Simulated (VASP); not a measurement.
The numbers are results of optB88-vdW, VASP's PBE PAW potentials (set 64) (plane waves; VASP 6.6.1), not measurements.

The input files of a VASP run:

POSCAR:
```
Li
1
   -1.7098734793     1.7098734793     1.7098734793
    1.7098734793    -1.7098734793     1.7098734793
    1.7098734793     1.7098734793    -1.7098734793
Li
1
Direct
  0.0000000000   0.0000000000   0.0000000000
```

### INCAR
```
AGGAC = 0.0
ALGO = Normal
EDIFF = 1E-7
ENCUT = 520
GGA = BO
ICHARG = 11
ISMEAR = 0
LASPH = .TRUE.
LCHARG = .FALSE.
LORBIT = 11
LREAL = .FALSE.
LUSE_VDW = .TRUE.
LWAVE = .FALSE.
NELM = 100
PARAM1 = 0.1833333333
PARAM2 = 0.22
PREC = Accurate
SIGMA = 0.05
SYSTEM = Li
```

**KPOINTS**
```
k-points along high-symmetry lines
15
Line-mode
Reciprocal
  0.000000   0.000000   0.000000 ! GAMMA
  0.500000  -0.500000   0.500000 ! H

  0.500000  -0.500000   0.500000 ! H
  0.000000  -0.000000   0.500000 ! N

  0.000000  -0.000000   0.500000 ! N
  0.000000   0.000000   0.000000 ! GAMMA

  0.000000   0.000000   0.000000 ! GAMMA
  0.250000   0.250000   0.250000 ! P

  0.250000   0.250000   0.250000 ! P
  0.500000  -0.500000   0.500000 ! H

  0.250000   0.250000   0.250000 ! P
  0.000000  -0.000000   0.500000 ! N
```

POTCAR, in this order: Li_sv (PBE.64 set). Program: vasp_std. Read from the step before: CHGCAR.

Output of the run:

File OUTCAR:
```
 ion  position               nearest neighbor table
   1  0.000  0.000  0.000-
  LATTYP: Found a body centered cubic cell.
 ALAT       =     3.4197469586
 Subroutine PRICEL returns:
 Original cell was already a primitive cell.
 Subroutine GETGRP returns: Found 48 space group operations
The static configuration has the point symmetry O_h .
The dynamic configuration has the point symmetry O_h .
 Subroutine INISYM returns: Found 48 space group operations
   k-points           NKPTS =     90   k-points in BZ     NKDIM =     90   number of bands    NBANDS=      5
   number of dos      NEDOS =    301   number of ions     NIONS =      1
   total plane-waves  NPLWV =  13824
   dimension x,y,z NGX =    24 NGY =   24 NGZ =   24
   dimension x,y,z NGXF=    48 NGYF=   48 NGZF=   48
   ions per type =               1
   PREC   = accura    normal or accurate (medium, high low for compatibility)
   ISTART =      0    job   : 0-new  1-cont  2-samecut
   ICHARG =     11    charge: 1-file 2-atom 10-const
   ISPIN  =      1    spin polarized calculation?
   LNONCOLLINEAR =      F non collinear calculations
   LSORBIT =      F    spin-orbit coupling
   INIWAV =      1    electr: 0-lowe 1-rand  2-diag
   ENCUT  =  520.0 eV  38.22 Ry    6.18 a.u.   5.51  5.51  5.51*2*pi/ulx,y,z
   NELM   =    100;   NELMIN=  2; NELMDL= -5     # of ELM steps
   EDIFF  = 0.1E-06   stopping-criterion for ELM
   LREAL  =      F    real-space projection
   NLSPLINE    = F    spline interpolate recip. space projectors
   LMAXMIX     =    2 max onsite mixed and CHGCAR
   VOSKOWN=      0    Vosko Wilk Nusair interpolation
   EDIFFG = 0.1E-05   stopping-criterion for IOM
   NSW    =      0    number of steps for IOM
   NBLOCK =      1;   KBLOCK =      1    inner block; outer block
   IBRION =     -1    ionic relax: 0-MD 1-quasi-New 2-CG
   NFREE  =      0    steps in history (QN), initial steepest desc. (CG)
   ISIF   =      2    stress and relaxation
   ISYM   =      2    0-nonsym 1-usesym 2-fastsym
   TEIN   =    0.0    initial temperature
   TEBEG  =    0.0;   TEEND  =   0.0 temperature during run
   SMASS  =  -3.00    Nose mass-parameter (am)
...
```

File OSZICAR:
```
       N       E                     dE             d eps       ncg     rms          rms(c)
DAV:   1     0.951543725864E+00    0.95154E+00   -0.71387E+02   915   0.417E+02
DAV:   2    -0.112819632817E+01   -0.20797E+01   -0.20128E+01  1295   0.567E+01
DAV:   3    -0.124546814283E+01   -0.11727E+00   -0.11727E+00  1110   0.879E+00
DAV:   4    -0.124861872643E+01   -0.31506E-02   -0.31506E-02  1200   0.141E+00
DAV:   5    -0.124864274147E+01   -0.24015E-04   -0.24015E-04  1160   0.123E-01
DAV:   6    -0.124864289351E+01   -0.15204E-06   -0.15193E-06  1240   0.985E-03
DAV:   7    -0.124864289421E+01   -0.70509E-09   -0.81217E-09   985   0.796E-04
   1 F= -.12486429E+01 E0= -.12485527E+01  d E =-.180409E-03
```

### OUTCAR
```
 val. band max:        1.1816252272   @ k =   0.1071  -0.1071   0.5000

 cond. band min:       1.2973792284   @ k =   0.0893   0.0893   0.4107



 k-point     1 :       0.0000    0.0000    0.0000
  band No.  band energies     occupation
      1     -46.3063      2.00000
      2      -2.9242      2.00000
      3      15.2666      0.00000
      4      15.2666      0.00000
      5      15.2666      0.00000

 k-point     2 :       0.0357   -0.0357    0.0357
  band No.  band energies     occupation
      1     -46.3058      2.00000
      2      -2.8755      2.00000
      3      15.0061      0.00000
      4      15.0062      0.00000
      5      15.1519      0.00000

 k-point     3 :       0.0714   -0.0714    0.0714
  band No.  band energies     occupation
      1     -46.3044      2.00000
      2      -2.7293      2.00000
      3      14.2886      0.00000
      4      14.2887      0.00000
      5      14.8619      0.00000

 k-point     4 :       0.1071   -0.1071    0.1071
  band No.  band energies     occupation
      1     -46.3021      2.00000
      2      -2.4855      2.00000
      3      13.2971      0.00000
      4      13.2972      0.00000
      5      14.5039      0.00000

 k-point     5 :       0.1429   -0.1429    0.1429
  band No.  band energies     occupation
      1     -46.2991      2.00000
      2      -2.1418      2.00000
      3      12.2164      0.00000
      4      12.2165      0.00000
      5      14.1583      0.00000

 k-point     6 :       0.1786   -0.1786    0.1786
  band No.  band energies     occupation
      1     -46.2957      2.00000
      2      -1.6972      2.00000
      3      11.1522      0.00000
      4      11.1522      0.00000
      5      13.7803      0.00000

 k-point     7 :       0.2143   -0.2143    0.2143
  band No.  band energies     occupation
      1     -46.2919      2.00000
      2      -1.1491      2.00000
      3      10.1566      0.00000
      4      10.1567      0.00000
...
```

The density is held fixed in this step, so its total energy and stress have no physical meaning. Li is a metal: the "val. band max" and "cond. band min" are only the nearest levels below and above the Fermi level that this run finds by filling the sampled points of the path, and the space between them is no band gap. The path doesn't sample the whole Brillouin zone evenly, so this level and the occupations can be off; the true Fermi level has to come from a self-consistent run on a regular mesh.

The compound is Li in the bcc structure. It was relaxed first, which changed the volume by -6 %.
